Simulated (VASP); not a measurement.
Method: PBE GGA, VASP's PBE PAW potentials (set 64) (plane waves; VASP 6.6.1).

Input for VASP

**POSCAR**
```
TiN(110) slab
1
    3.0045972811     0.0000000000     0.0000000000
    0.0000000000     4.2491418732     0.0000000000
    0.0000000000     0.0000000000    27.0507296545
Ti N
8 8
Direct
  0.0000000000   0.0000000000   0.3126388858
  0.5000000000   0.5000000000   0.3573854676
  0.0000000000   0.0000000000   0.4173417699
  0.5000000000   0.5000000000   0.4726790142
  0.0000000000   0.0000000000   0.5273209858
  0.5000000000   0.5000000000   0.5826582301
  0.0000000000   0.0000000000   0.6426145324
  0.5000000000   0.5000000000   0.6873611142
  0.5000000000   0.0000000000   0.3605379599
  0.0000000000   0.5000000000   0.3067415791
  0.5000000000   0.0000000000   0.4723316681
  0.0000000000   0.5000000000   0.4172244167
  0.5000000000   0.0000000000   0.5827755833
  0.0000000000   0.5000000000   0.5276683319
  0.5000000000   0.0000000000   0.6932584209
  0.0000000000   0.5000000000   0.6394620401
```

### KPOINTS
```
Automatic mesh
0
Gamma
 9 7 1
0 0 0
```

INCAR:
```
PREC = Normal
IDIPOL = 3
ALGO = Normal   # blocked Davidson
ENCUT = 450
LORBIT = 11
GGA = PE
NELMIN = 4
LMAXMIX = 4
LCHARG = .False.
ISMEAR = 1
LWAVE = .False.
LREAL = .False.   # projection in real space or not
SIGMA = 0.1   # width (eV)
DIPOL = 0.5 0.5 0.5
NELM = 100
LASPH = .True.
LVHAR = .True.
LDIPOL = .True.
SYSTEM = TiN(110) slab
EDIFF = 1E-6
```

POTCAR, in this order: Ti_sv N (PBE.64 set). Program: vasp_std. Read from the step before: WAVECAR.

The run wrote:

File OUTCAR:
```
 ion  position               nearest neighbor table
   1  0.000  0.000  0.313-   9 1.98   9 1.98  10 2.13  10 2.13   3 2.83   2 2.87   2 2.87   2 2.87
                             2 2.87
   2  0.500  0.500  0.357-  10 2.03  10 2.03   9 2.13   9 2.13  12 2.21  12 2.21   1 2.87   1 2.87
                             1 2.87   1 2.87
   3  0.000  0.000  0.417-  11 2.11  11 2.11  12 2.12  12 2.12   9 2.15   9 2.15   1 2.83
   4  0.500  0.500  0.473-  14 2.11  14 2.11  12 2.12  12 2.12  11 2.12  11 2.12
   5  0.000  0.000  0.527-  11 2.11  11 2.11  13 2.12  13 2.12  14 2.12  14 2.12
   6  0.500  0.500  0.583-  14 2.11  14 2.11  13 2.12  13 2.12  16 2.15  16 2.15   8 2.83
   7  0.000  0.000  0.643-  15 2.03  15 2.03  16 2.13  16 2.13  13 2.21  13 2.21   8 2.87   8 2.87
                             8 2.87   8 2.87
   8  0.500  0.500  0.687-  16 1.98  16 1.98  15 2.13  15 2.13   6 2.83   7 2.87   7 2.87   7 2.87
                             7 2.87
   9  0.500  0.000  0.361-   1 1.98   1 1.98   2 2.13   2 2.13   3 2.15   3 2.15
  10  0.000  0.500  0.307-   2 2.03   2 2.03   1 2.13   1 2.13
  11  0.500  0.000  0.472-   5 2.11   5 2.11   3 2.11   3 2.11   4 2.12   4 2.12
  12  0.000  0.500  0.417-   4 2.12   4 2.12   3 2.12   3 2.12   2 2.21   2 2.21
  13  0.500  0.000  0.583-   5 2.12   5 2.12   6 2.12   6 2.12   7 2.21   7 2.21
  14  0.000  0.500  0.528-   4 2.11   4 2.11   6 2.11   6 2.11   5 2.12   5 2.12
  15  0.500  0.000  0.693-   7 2.03   7 2.03   8 2.13   8 2.13
  16  0.000  0.500  0.639-   8 1.98   8 1.98   7 2.13   7 2.13   6 2.15   6 2.15
  LATTYP: Found a simple orthorhombic cell.
 ALAT       =     3.0045972811
 B/A-ratio  =     1.4142134455
 C/A-ratio  =     9.0031132707
 Subroutine PRICEL returns:
 Original cell was already a primitive cell.
 Subroutine GETGRP returns: Found  8 space group operations
The static configuration has the point symmetry C_2v.
 The point group associated with its full space group is D_2h.
The dynamic configuration has the point symmetry C_2v.
 Subroutine INISYM returns: Found  8 space group operations
 Subroutine IBZKPT returns following result:
 Found     20 irreducible k-points:

 Following reciprocal coordinates:
            Coordinates               Weight
  0.000000  0.000000  0.000000      1.000000
  0.111111  0.000000  0.000000      2.000000
  0.222222  0.000000  0.000000      2.000000
...
```

File OSZICAR:
```
       N       E                     dE             d eps       ncg     rms          rms(c)
DAV:   1    -0.152887555991E+03   -0.15289E+03   -0.12383E-04  4499   0.907E-02    0.289E-02
DAV:   2    -0.152887674552E+03   -0.11856E-03   -0.11404E-03  4678   0.232E-01    0.842E-02
DAV:   3    -0.152887551226E+03    0.12333E-03   -0.77932E-04  4648   0.180E-01    0.282E-02
DAV:   4    -0.152887538018E+03    0.13208E-04   -0.88552E-05  4303   0.663E-02    0.411E-03
DAV:   5    -0.152887538233E+03   -0.21477E-06   -0.52708E-06  3197   0.150E-02
   1 F= -.15288754E+03 E0= -.15288790E+03  d E =0.108541E-02
```

File OUTCAR:
```
------------------------ aborting loop because EDIFF is reached ----------------------------------------
  FORCE on cell =-STRESS in cart. coord.  units (eV):
  Direction    XX          YY          ZZ          XY          YZ          ZX
  --------------------------------------------------------------------------------------
  Total        4.7985038    -10.2501824     -1.3351152      0.0000000      0.0000000      0.0000000
  in kB       22.2612704    -47.5527558     -6.1938807      0.0000000      0.0000000      0.0000000
  external PRESSURE =     -10.4951220 kB  Pullay stress =       0.0000000 kB
  volume of cell :      345.36
      direct lattice vectors                 reciprocal lattice vectors
     3.004597281  0.000000000  0.000000000     0.332823306  0.000000000  0.000000000
     0.000000000  4.249141873  0.000000000     0.000000000  0.235341636  0.000000000
     0.000000000  0.000000000 27.050729654     0.000000000  0.000000000  0.036967580
 POSITION                                       TOTAL-FORCE (eV/Angst)
 -----------------------------------------------------------------------------------
      0.00000      0.00000      8.45711         0.000000      0.000000     -0.023082
      1.50230      2.12457      9.66754         0.000000      0.000000      0.002193
      0.00000      0.00000     11.28940         0.000000      0.000000     -0.010389
      1.50230      2.12457     12.78631         0.000000      0.000000      0.007430
      0.00000      0.00000     14.26442         0.000000      0.000000     -0.007430
      1.50230      2.12457     15.76133         0.000000      0.000000      0.010389
      0.00000      0.00000     17.38319         0.000000      0.000000     -0.002193
      1.50230      2.12457     18.59362         0.000000      0.000000      0.023082
      1.50230      0.00000      9.75281         0.000000      0.000000      0.012593
      0.00000      2.12457      8.29758         0.000000      0.000000      0.002855
      1.50230      0.00000     12.77692         0.000000      0.000000     -0.005117
      0.00000      2.12457     11.28622         0.000000      0.000000      0.016931
      1.50230      0.00000     15.76450         0.000000      0.000000     -0.016931
      0.00000      2.12457     14.27381         0.000000      0.000000      0.005117
      1.50230      0.00000     18.75315         0.000000      0.000000     -0.002855
      0.00000      2.12457     17.29791         0.000000      0.000000     -0.012593
 -----------------------------------------------------------------------------------
    total drift:                                0.000000      0.000000      0.000000
  FREE ENERGIE OF THE ION-ELECTRON SYSTEM (eV)
  ---------------------------------------------------
  free  energy   TOTEN  =      -152.8875382326 eV

  energy  without entropy=     -152.8886236418  energy(sigma->0) =     -152.88790004

 total charge

# of ion       s       p       d       tot
------------------------------------------
    1        2.186   6.180   2.049  10.415
    2        2.193   6.237   1.959  10.389
    3        2.179   6.221   1.977  10.377
    4        2.184   6.230   1.957  10.371
    5        2.184   6.230   1.957  10.371
    6        2.179   6.221   1.977  10.377
    7        2.193   6.237   1.959  10.389
    8        2.186   6.180   2.049  10.415
    9        1.260   2.503   0.000   3.763
   10        1.270   2.388   0.000   3.659
   11        1.252   2.493   0.000   3.746
   12        1.251   2.476   0.000   3.727
   13        1.251   2.476   0.000   3.727
   14        1.252   2.493   0.000   3.746
   15        1.270   2.388   0.000   3.659
   16        1.260   2.503   0.000   3.763
--------------------------------------------------
tot         27.551  69.455  15.884 112.890
```
(Selected blocks of OUTCAR.)

OUTCAR:
```
 val. band max:        3.2088372178   @ k =   0.4444   0.2857   0.0000

 cond. band min:       3.2182219729   @ k =   0.0000   0.1429   0.0000


 Fermi energy:         3.2159078152

 k-point     1 :       0.0000    0.0000    0.0000
  band No.  band energies     occupation
      1     -54.6592      2.00000
      2     -54.5894      2.00000
      3     -54.4796      2.00000
      4     -54.4754      2.00000
      5     -54.3835      2.00000
      6     -54.3832      2.00000
      7     -54.2049      2.00000
      8     -54.2049      2.00000
      9     -31.1080      2.00000
     10     -31.0428      2.00000
     11     -31.0380      2.00000
     12     -30.9664      2.00000
     13     -30.8887      2.00000
     14     -30.8693      2.00000
     15     -30.8449      2.00000
     16     -30.8207      2.00000
     17     -30.7904      2.00000
     18     -30.7348      2.00000
     19     -30.7199      2.00000
     20     -30.7172      2.00000
     21     -30.6977      2.00000
     22     -30.6435      2.00000
     23     -30.6088      2.00000
     24     -30.6059      2.00000
     25     -30.5604      2.00000
     26     -30.5307      2.00000
     27     -30.5207      2.00000
     28     -30.5188      2.00000
     29     -30.3278      2.00000
     30     -30.3278      2.00000
     31     -30.3234      2.00000
     32     -30.3233      2.00000
     33     -13.6410      2.00000
     34     -13.1796      2.00000
     35     -12.6437      2.00000
     36     -12.2494      2.00000
     37     -12.0237      2.00000
     38     -11.8914      2.00000
     39     -10.9670      2.00000
     40     -10.9337      2.00000
     41      -3.5573      2.00000
     42      -3.1657      2.00000
     43      -2.8256      2.00000
     44      -2.5495      2.00000
     45      -2.4371      2.00000
     46      -2.2121      2.00000
     47      -1.9831      2.00000
     48      -1.8937      2.00000
     49      -1.8793      2.00000
     50      -1.5942      2.00000
     51      -1.5690      2.00000
...
```

At this cut-off the stress carries a Pulay error, which pulls relaxed volumes low.

The cell is a thin slab with vacuum, built from TiN (rock salt): (110) face.
